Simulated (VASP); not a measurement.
# YSb (distorted rocksalt), r²SCAN single-point calculation: VASP's output and the unnamed code's

POSCAR

```
Y  Sb
 1.0000000000000000
     0.0465000000000000    3.0112000000000001    2.9973000000000001
     3.1585999999999999   -0.0699000000000000    3.1137000000000001
     3.1375999999999999    3.1065999999999998   -0.0489000000000000
 Y   Sb
   1   1
Cartesian
  3.1826850900000001  2.8984954500000004  5.8250899800000004
  2.9162934200000001  2.9938144400000000  2.9490621900000002
```

VASP ran with the recommended PBE PAW datasets (16 valence electrons in the cell).

From OUTCAR

```
k-points           NKPTS =    112   k-points in BZ     NKDIM =    112   number of bands    NBANDS=     15

   NELECT =      16.0000    total number of electrons

   dimension x,y,z NGX =    32 NGY =   36 NGZ =   36
   dimension x,y,z NGXF=    64 NGYF=   72 NGZF=   72

  energy-cutoff  :      520.00
  volume of cell :       59.50
      direct lattice vectors                 reciprocal lattice vectors
     0.046500000  3.011200000  2.997300000    -0.162509126  0.166784592  0.168596708
     3.158600000 -0.069900000  3.113700000     0.158963988 -0.158089100  0.156356078
     3.137600000  3.106600000 -0.048900000     0.161095430  0.156675404 -0.159901215

 k-points in reciprocal lattice and weights: KPOINTS created by Atomic Simulation Env
   0.00000000  0.00000000  0.00000000       0.005
   0.16666667  0.00000000 -0.00000000       0.009
   0.33333333  0.00000000 -0.00000000       0.009
   0.50000000  0.00000000  0.00000000       0.005
   0.00000000  0.16666667  0.00000000       0.009
   0.16666667  0.16666667 -0.00000000       0.009
   0.33333333  0.16666667  0.00000000       0.009
   0.50000000  0.16666667  0.00000000       0.009
   ...

 E-fermi :   5.2911

 k-point     1 :       0.0000    0.0000    0.0000
  band No.  band energies     occupation
      1     -39.3571      2.00000
      2     -18.6739      2.00000
      3     -18.6671      2.00000
      4     -18.6577      2.00000
      5      -5.1689      2.00000
      6       4.9632      2.00000
      7       5.0801      1.99995
      8       5.3624      0.05501
      9       6.2832      0.00000
     10       6.7086      0.00000
     11       7.1847      0.00000
     12       7.5682      0.00000
     13       7.6312      0.00000
     14       9.7219      0.00000
     15      12.1267      0.00000

 k-point     2 :       0.1667    0.0000   -0.0000
  band No.  band energies     occupation
      1     -39.3555      2.00000
      2     -18.6957      2.00000
      3     -18.6714      2.00000
      4     -18.6638      2.00000
      5      -4.8632      2.00000
      6       3.7749      2.00000
      7       4.2289      2.00000
      8       4.4364      2.00000
      9       6.6474      0.00000
     10       6.7396      0.00000
     11       7.1276      0.00000
     12       8.8488      0.00000
     13       8.9291      0.00000
     14      11.2980      0.00000
     15      12.8894      0.00000

 k-point     3 :       0.3333    0.0000   -0.0000
  band No.  band energies     occupation
      1     -39.3523      2.00000
      2     -18.7506      2.00000
      3     -18.6770      2.00000
      4     -18.6666      2.00000
      5      -4.1098      2.00000
      6       1.8108      2.00000
      7       3.2675      2.00000
      8       3.4243      2.00000
      9       7.4138      0.00000
     10       7.5645      0.00000
     11       7.6723      0.00000
     12      10.5889      0.00000
     13      10.8912      0.00000
     14      10.9292      0.00000
     15      13.1850      0.00000

 k-point     4 :       0.5000    0.0000    0.0000
  band No.  band energies     occupation
      1     -39.3507      2.00000
      2     -18.7781      2.00000
      3     -18.6797      2.00000
      4     -18.6676      2.00000
      5      -3.5963      2.00000
      6       0.8442      2.00000
      7       2.9205      2.00000
      8       3.0753      2.00000
      9       8.2054      0.00000
     10       8.4186      0.00000
     11       8.5189      0.00000
     12       8.8899      0.00000
     13      11.1304      0.00000
     14      11.2514      0.00000
     15      12.7649      0.00000

 k-point     5 :       0.0000    0.1667    0.0000
  band No.  band energies     occupation
      1     -39.3559      2.00000
      2     -18.6962      2.00000
      3     -18.6708      2.00000
      4     -18.6599      2.00000
      5      -4.8899      2.00000
      6       3.4263      2.00000
      7       4.5000      2.00000
      8       4.8570      2.00000
      9       6.4637      0.00000
     10       6.8434      0.00000
     11       7.0620      0.00000
     12       8.7967      0.00000
     13       9.1554      0.00000
     14      10.9580      0.00000
     15      12.7540      0.00000

 k-point     6 :       0.1667    0.1667   -0.0000
  band No.  band energies     occupation
      1     -39.3552      2.00000
      2     -18.6919      2.00000
      3     -18.6804      2.00000
      4     -18.6675      2.00000
      5      -4.7939      2.00000
      6       3.2411      2.00000
      7       4.4937      2.00000
      8       4.6487      2.00000
      9       6.0688      0.00000
     10       6.9947      0.00000
     11       7.9276      0.00000
     12       8.1213      0.00000
     13       8.8146      0.00000
     14      12.3022      0.00000
     15      13.1518      0.00000

 ...

  Total        1.0531540      0.1212806      1.5087969     -0.0211398      0.4841088      0.2897527
  in kB       28.3577388      3.2656605     40.6266016     -0.5692195     13.0353509      7.8020234
  external PRESSURE =      24.0833337 kB  Pullay stress =       0.0000000 kB

 POSITION                                       TOTAL-FORCE (eV/Angst)
 -----------------------------------------------------------------------------------
      3.18269      2.89850      5.82509        -1.036352     -0.011761      1.048234
      2.91629      2.99381      2.94906         1.036352      0.011761     -1.048234
 -----------------------------------------------------------------------------------
    total drift:                                0.000120     -0.000048      0.000109

  FREE ENERGIE OF THE ION-ELECTRON SYSTEM (eV)
  ---------------------------------------------------
  free  energy   TOTEN  =       -48.5435856215 eV

  energy  without entropy=      -48.5433074577  energy(sigma->0) =      -48.54344654
```

The two codes use different PAW datasets and cutoffs. VASP's cell holds 16 valence electrons and the unnamed code's 26. The unnamed code's stress includes a Pulay correction; VASP's doesn't.

Question: What does the unnamed code give for the same cell and level of theory?

Answer: gap between bands v and c on the k mesh -0.06 eV (bands overlap: a metal); least direct gap on the k mesh 0.93 eV; pressure 2.3 GPa; largest force 1.46 eV/Å.

The unnamed code printed

```
SCF 1 converged in 7 iterations: F = -10361.423807 eV  dr2 = 3.02e-8
  greatest PAW one-centre occupation: 0.996 electrons in one spin orbital (limit 2), on the Y atom at site 0 (counted from 0), in its partial waves of l = 0
SCF converged after 7 iterations
Free energy (F): -10361.423807 eV
Harris-Foulkes:  -10361.423807 eV  (|F-HF|=9.71e-9)
Internal energy: -10361.423518 eV  (E = F + TS)
E sigma→0 (E₀):  -10361.423663 eV
Entropy (-TS):   -0.000289 eV (-0.145 meV/atom)
Fermi energy:    10.171485 eV
--- Per-component energies (eV) ---
  E_band       = -290.245887
  E_kinetic    = 513.225134
  E_local      = -2235.994881  (includes V_loc(G=0)·N_el)
  E_nonlocal   = 413.690090
  E_hartree    = 943.057386
  E_xc         = -296.872745
  E_vxc        = -326.546435  (∫ρ·V_xc dr)
  E_paw        = -7445.266561  (= ΣΔE_a)
  E_vpaw       = -559.647776  (= ΣTr[D̂ρ^β])
  E_aug_tail   = 0.000003  (compensation charges beyond the density's cutoff)
  E_vtau       = 18.910607  (kinetic-family band-sum trace: ∫τ·v_τ [+ j·A + Jᵃ·Aᵃ] dr)
  E_ewald      = -2253.614027
  E_core_change = 0.352084  (= ΣΔE_core)
  E_smearing   = -0.000289  (= −TS)
  E_closure    = -0.000000  (closes the sum)
  Σ components = -10361.423807   (vs F -10361.423807, Δ=0.00e0)
--- Forces (eV/Å), atoms counted from 1 ---
  atom   1  Y     -1.02875529    -0.01115846     1.04212852
  atom   2  Sb     1.02870992     0.01115986    -1.04208040
  max |Σ_I F_I| component: 4.81e-5 eV/Å
--- Stress (GPa, compression-positive) ---
        2.775350      -0.057596       0.761783
       -0.057596       0.253366       1.312136
        0.761784       1.312135       4.007507
  P = ⅓ Tr σ = 2.3454 GPa (23.454 kbar)
--- Band table (eV; the first three rows and the last of 112) ---
  k-point 0: bands = ["-34.5000", "-18.7094", "-18.7011", "-18.6658", "-18.6647", "-18.6609", "-13.8076", "-13.7985", "-13.7952", "-0.3075", "9.8342", "9.9499", "10.2317", "11.1586", "11.5821", "12.0564", "12.4390"]
  k-point 1: bands = ["-34.4988", "-18.7114", "-18.7025", "-18.6654", "-18.6638", "-18.6602", "-13.8316", "-13.7979", "-13.7930", "-0.0272", "8.4089", "9.1684", "9.5813", "11.4913", "11.8513", "11.9611", "13.6689"]
  k-point 2: bands = ["-34.4964", "-18.7154", "-18.7053", "-18.6647", "-18.6619", "-18.6587", "-13.8815", "-13.7940", "-13.7883", "0.6576", "6.5205", "8.2818", "8.6652", "12.2740", "12.4162", "12.6771", "15.2992"]
  k-point 111: bands = ["-34.4943", "-18.7129", "-18.7086", "-18.6618", "-18.6612", "-18.6585", "-13.9149", "-13.8041", "-13.7862", "1.2105", "5.6658", "7.9326", "8.3300", "12.8519", "13.0243", "13.4157", "13.7171"]
```
